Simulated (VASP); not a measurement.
VASP runs on TiCo (CsCl type) share one base input (PBE GGA, plane waves, VASP's PBE PAW potentials (set 64)) and change the settings named in each case.

**KPOINTS**
```
Automatic
0
gamma
  11 11 11
0 0 0
```

### POSCAR
```
TiCo
1
    3.0259830000     0.0000000000     0.0000000000
    0.0000000000     3.0685810000     0.0000000000
    0.0000000000     0.0000000000     3.0745450000
Ti Co
1 1
Direct
  0.0000000000   0.0000000000   0.0000000000
  0.5240180000   0.5000000000   0.5000000000
```

**INCAR**
```
# general
SYSTEM =TiCo
PREC   =Accurate
ENCUT  =400   # plane-wave cut-off (eV)
LREAL  =.FALSE.
LASPH  =.TRUE.   # aspherical one-centre terms

# electronic loop
EDIFF  =1E-6   # SCF stop (eV)
NELM   =100   # most electronic steps
ALGO   =Normal
LMAXMIX=4

# smearing
ISMEAR =1
SIGMA  =0.1   # width (eV)

# functional
GGA    =PE   # PBE

# ions
ISIF   =2   # forces and stress, cell fixed

# output
LWAVE  =.FALSE.
LCHARG =.FALSE.
```

POTCAR, in this order: Ti_sv Co (PBE.64 set). Program: vasp_std.

| change | E(σ→0) (eV/atom) | pressure (GPa) | largest force (eV/Å) | −TS (eV) |
|---|---|---|---|---|
| base run | -7.7616 | -13.20 | 0.205 | 0.0002 |
| LDAU = .TRUE., LDAUJ = 0 0, LDAUL = 2 2, LDAUTYPE = 2, LDAUU = 1.0 1.0 | -6.9173 | [?] | [?] | 0.0002 |
| LDAU = .TRUE., LDAUJ = 0 0, LDAUL = 2 2, LDAUTYPE = 2, LDAUU = 2.0 2.0 | -6.0877 | -11.96 | 0.228 | 0.0003 |
| LDAU = .TRUE., LDAUJ = 0 0, LDAUL = 2 2, LDAUTYPE = 2, LDAUU = 3.0 3.0 | -5.2736 | -11.42 | 0.241 | 0.0003 |
| LDAU = .TRUE., LDAUJ = 0 0, LDAUL = 2 2, LDAUTYPE = 2, LDAUU = 4.0 4.0 | -4.4760 | [?] | [?] | 0.0001 |
| LDAU = .TRUE., LDAUJ = 0 0, LDAUL = 2 2, LDAUTYPE = 2, LDAUU = 5.0 5.0 | -3.6987 | -9.75 | 0.291 | 0.0004 |
| LDAU = .TRUE., LDAUJ = 0 0, LDAUL = 2 2, LDAUTYPE = 2, LDAUU = 6.0 6.0 | -2.9309 | -9.58 | 0.276 | -0.0004 |
| LDAU = .TRUE., LDAUJ = 0 0, LDAUL = 2 2, LDAUTYPE = 2, LDAUU = 8.0 8.0 | -1.4657 | -7.86 | 0.315 | -0.0014 |
| LDAU = .TRUE., LDAUJ = 0 0, LDAUL = 2 2, LDAUTYPE = 2, LDAUU = 5.0 5.0, LMAXMIX = 2 | -3.6988 | -14.36 | 0.293 | 0.0005 |

Question: Some entries are withheld; supply them.

Answer: 
- LDAU = .TRUE., LDAUJ = 0 0, LDAUL = 2 2, LDAUTYPE = 2, LDAUU = 1.0 1.0, pressure (GPa): -12.62
- LDAU = .TRUE., LDAUJ = 0 0, LDAUL = 2 2, LDAUTYPE = 2, LDAUU = 1.0 1.0, largest force (eV/Å): 0.216
- LDAU = .TRUE., LDAUJ = 0 0, LDAUL = 2 2, LDAUTYPE = 2, LDAUU = 4.0 4.0, pressure (GPa): -10.90
- LDAU = .TRUE., LDAUJ = 0 0, LDAUL = 2 2, LDAUTYPE = 2, LDAUU = 4.0 4.0, largest force (eV/Å): 0.255

Energies of different potentials or functionals have different zeros. With LMAXMIX = 2 the one-centre density is mixed only up to L = 2, while d shells give parts up to L = 4. The pressure of that row (-14.36 GPa, against -9.75 GPa with LMAXMIX = 4 at the same U) is a convergence artefact, though the energies agree. The largest force doesn't rise smoothly with U: at 5 eV (0.291 eV/Å) it is above those at 4 eV (0.255) and 6 eV (0.276). The runs may have ended in different electronic solutions, so the step there shouldn't be read as an effect of U alone.

Left out are runs that ran out of time, are held back, or changed the cell or the kind of run, fixed moments of cells without a moment, rows past the twelfth, gaps on odd meshes, pressures of charged cells and columns that move by less than the noise.

The compound is TiCo in the CsCl type structure. The cell was not relaxed at this level, it is distorted from the ideal structure. The run is not spin-polarised, so no magnetic state was tried. The electron count is odd and the run is not spin-polarised, which forces a metal.
